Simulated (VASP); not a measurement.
Method: SCAN meta-GGA, VASP's PBE PAW potentials (set 64) (plane waves; VASP 6.6.1).

VASP input:

INCAR:
```
ALGO  =  Normal
EDIFF  =  1E-6
EDIFFG  =  -0.01
ENCUT  =  520
IBRION  =  2
ISIF  =  3
ISMEAR  =  0
LASPH  =  T
LCHARG  =  F
LMAXMIX  =  4
LMIXTAU  =  T
LREAL  =  F
LWAVE  =  F
METAGGA  =  SCAN
NELM  =  100
NSW  =  60
PREC  =  Accurate
SIGMA  =  0.05
SYSTEM  =  SrSe
```

KPOINTS:
```
kpoints
0
G
  7 7 7
```

POSCAR:
```
SrSe
1.0
  0.0000000000   3.1200000000   3.1200000000
  3.1200000000   0.0000000000   3.1200000000
  3.1200000000   3.1200000000   0.0000000000
Sr Se
1 1
Cart
  0.0000000000   0.0000000000   0.0000000000
  3.1200000000   3.1200000000   3.1200000000
```

POTCAR, in this order: Sr_sv Se (PBE.64 set). Program: vasp_std.

The resulting files:

**OSZICAR**
```
       N       E                     dE             d eps       ncg     rms          rms(c)
DAV:   1     0.399829162328E+02    0.39983E+02   -0.77192E+03   480   0.124E+03
DAV:   2    -0.464682330285E+02   -0.86451E+02   -0.80894E+02   596   0.224E+02
DAV:   3    -0.516089079114E+02   -0.51407E+01   -0.50922E+01   756   0.509E+01
DAV:   4    -0.517748514658E+02   -0.16594E+00   -0.16550E+00   680   0.811E+00
DAV:   5    -0.517773818875E+02   -0.25304E-02   -0.25299E-02   684   0.893E-01    0.139E+01
DAV:   6    -0.460532134777E+02    0.57242E+01   -0.25087E+00   576   0.125E+01    0.110E+01
DAV:   7    -0.478648180603E+02   -0.18116E+01   -0.12242E+00   532   0.130E+01    0.140E+00
DAV:   8    -0.473372686711E+02    0.52755E+00   -0.11380E+00   816   0.872E+00    0.343E+00
DAV:   9    -0.465495417615E+02    0.78773E+00   -0.32492E-01   512   0.806E+00    0.261E+00
DAV:  10    -0.470091494605E+02   -0.45961E+00   -0.27085E-01   644   0.629E+00    0.182E+00
DAV:  11    -0.469893025691E+02    0.19847E-01   -0.15820E-01   760   0.408E+00    0.269E+00
DAV:  12    -0.469976039486E+02   -0.83014E-02   -0.21071E-02   740   0.128E+00    0.195E+00
DAV:  13    -0.469949681651E+02    0.26358E-02   -0.19137E-03   512   0.650E-01    0.154E+00
DAV:  14    -0.469859487896E+02    0.90194E-02   -0.49738E-03   488   0.103E+00    0.106E+00
DAV:  15    -0.470221119994E+02   -0.36163E-01   -0.23209E-02   488   0.208E+00    0.268E-01
DAV:  16    -0.470272319565E+02   -0.51200E-02   -0.18354E-03   640   0.556E-01    0.233E-01
DAV:  17    -0.470277671394E+02   -0.53518E-03   -0.12259E-04   632   0.118E-01    0.214E-01
DAV:  18    -0.470361852914E+02   -0.84182E-02   -0.33171E-03   500   0.699E-01    0.907E-02
DAV:  19    -0.470363738973E+02   -0.18861E-03   -0.11958E-04   772   0.100E-01    0.106E-01
DAV:  20    -0.470364652096E+02   -0.91312E-04   -0.14155E-05   568   0.365E-02    0.111E-01
DAV:  21    -0.470374887069E+02   -0.10235E-02   -0.28087E-04   504   0.227E-01    0.192E-01
DAV:  22    -0.470378884739E+02   -0.39977E-03   -0.34432E-04   592   0.150E-01    0.183E-01
DAV:  23    -0.470379321754E+02   -0.43701E-04   -0.85379E-05   588   0.867E-02    0.126E-01
DAV:  24    -0.470380043821E+02   -0.72207E-04   -0.48695E-05   508   0.992E-02    0.488E-02
DAV:  25    -0.470380161952E+02   -0.11813E-04   -0.28589E-05   516   0.660E-02    0.393E-02
DAV:  26    -0.470380159527E+02    0.24247E-06   -0.29526E-06   580   0.190E-02
   1 F= -.47038016E+02 E0= -.47038016E+02  d E =-.470380E+02
       N       E                     dE             d eps       ncg     rms          rms(c)
DAV:   1    -0.470593227126E+02   -0.21307E-01   -0.55760E-01   480   0.624E+00    0.101E+00
DAV:   2    -0.470431054987E+02    0.16217E-01   -0.39338E-02   628   0.180E+00    0.513E-01
DAV:   3    -0.470391844475E+02    0.39211E-02   -0.10674E-02   548   0.960E-01    0.373E-01
DAV:   4    -0.470389671236E+02    0.21732E-03   -0.41842E-03   752   0.781E-01    0.206E-01
DAV:   5    -0.470394686590E+02   -0.50154E-03   -0.14672E-03   480   0.655E-01    0.971E-02
DAV:   6    -0.470397979378E+02   -0.32928E-03   -0.18917E-03   784   0.563E-01    0.483E-02
DAV:   7    -0.470396106340E+02    0.18730E-03   -0.70334E-04   760   0.338E-01    0.131E-02
DAV:   8    -0.470396224645E+02   -0.11831E-04   -0.26359E-05   560   0.785E-02    0.116E-02
DAV:   9    -0.470396066343E+02    0.15830E-04   -0.35871E-05   508   0.101E-01    0.679E-03
DAV:  10    -0.470396287520E+02   -0.22118E-04   -0.11156E-05   544   0.517E-02    0.295E-03
DAV:  11    -0.470396276644E+02    0.10876E-05   -0.45000E-07   424   0.622E-03    0.106E-03
DAV:  12    -0.470396271496E+02    0.51488E-06   -0.19373E-07   304   0.360E-03
   2 F= -.47039627E+02 E0= -.47039627E+02  d E =-.161120E-02
       N       E                     dE             d eps       ncg     rms          rms(c)
DAV:   1    -0.470404147657E+02   -0.78710E-03   -0.19673E-02   480   0.117E+00    0.188E-01
DAV:   2    -0.470399524939E+02    0.46227E-03   -0.13970E-03   600   0.343E-01    0.986E-02
DAV:   3    -0.470398216485E+02    0.13085E-03   -0.43272E-04   632   0.189E-01    0.686E-02
DAV:   4    -0.470397669006E+02    0.54748E-04   -0.12794E-04   688   0.138E-01    0.254E-02
DAV:   5    -0.470397534198E+02    0.13481E-04   -0.65653E-05   492   0.135E-01    0.108E-02
DAV:   6    -0.470397452475E+02    0.81723E-05   -0.52871E-05   752   0.104E-01    0.823E-03
DAV:   7    -0.470397391052E+02    0.61424E-05   -0.14982E-05   704   0.535E-02    0.224E-03
DAV:   8    -0.470397373241E+02    0.17811E-05   -0.14324E-06   416   0.196E-02    0.209E-03
DAV:   9    -0.470397372977E+02    0.26423E-07   -0.11320E-06   336   0.185E-02
   3 F= -.47039737E+02 E0= -.47039737E+02  d E =-.172134E-02
```

File OUTCAR:
```
------------------------ aborting loop because EDIFF is reached ----------------------------------------
  FORCE on cell =-STRESS in cart. coord.  units (eV):
  Direction    XX          YY          ZZ          XY          YZ          ZX
  --------------------------------------------------------------------------------------
  Total        0.0032024      0.0032024      0.0032024     -0.0000000     -0.0000000      0.0000000
  in kB        0.0832749      0.0832749      0.0832749     -0.0000000     -0.0000000      0.0000000
  external PRESSURE =       0.0832749 kB  Pullay stress =       0.0000000 kB
  volume of cell :       61.61
      direct lattice vectors                 reciprocal lattice vectors
     0.000000000  3.134816658  3.134816658    -0.159498961  0.159498961  0.159498961
     3.134816658  0.000000000  3.134816658     0.159498961 -0.159498961  0.159498961
     3.134816658  3.134816658  0.000000000     0.159498961  0.159498961 -0.159498961
 POSITION                                       TOTAL-FORCE (eV/Angst)
 -----------------------------------------------------------------------------------
      0.00000      0.00000      0.00000        -0.000000     -0.000000     -0.000000
      3.13482      3.13482      3.13482         0.000000      0.000000      0.000000
 -----------------------------------------------------------------------------------
    total drift:                                0.000000      0.000000      0.000000
  FREE ENERGIE OF THE ION-ELECTRON SYSTEM (eV)
  ---------------------------------------------------
  free  energy   TOTEN  =       -47.0397372977 eV

  energy  without entropy=      -47.0397372977  energy(sigma->0) =      -47.03973730

 reached required accuracy - stopping structural energy minimisation
```
(Selected blocks of OUTCAR.)

CONTCAR:
```
SrSe
   1.00000000000000
     0.0000000000000000    3.1348166576638214    3.1348166576638214
     3.1348166576638214    0.0000000000000000    3.1348166576638214
     3.1348166576638214    3.1348166576638214    0.0000000000000000
  Sr              Se
     1     1
Direct
     0.0000000000000000    0.0000000000000000    0.0000000000000000
     0.5000000000000000    0.5000000000000000    0.5000000000000000
```

The compound is SrSe in the rock salt structure. This run relaxes it. Symmetry was kept, so distortions that lower it aren't found.
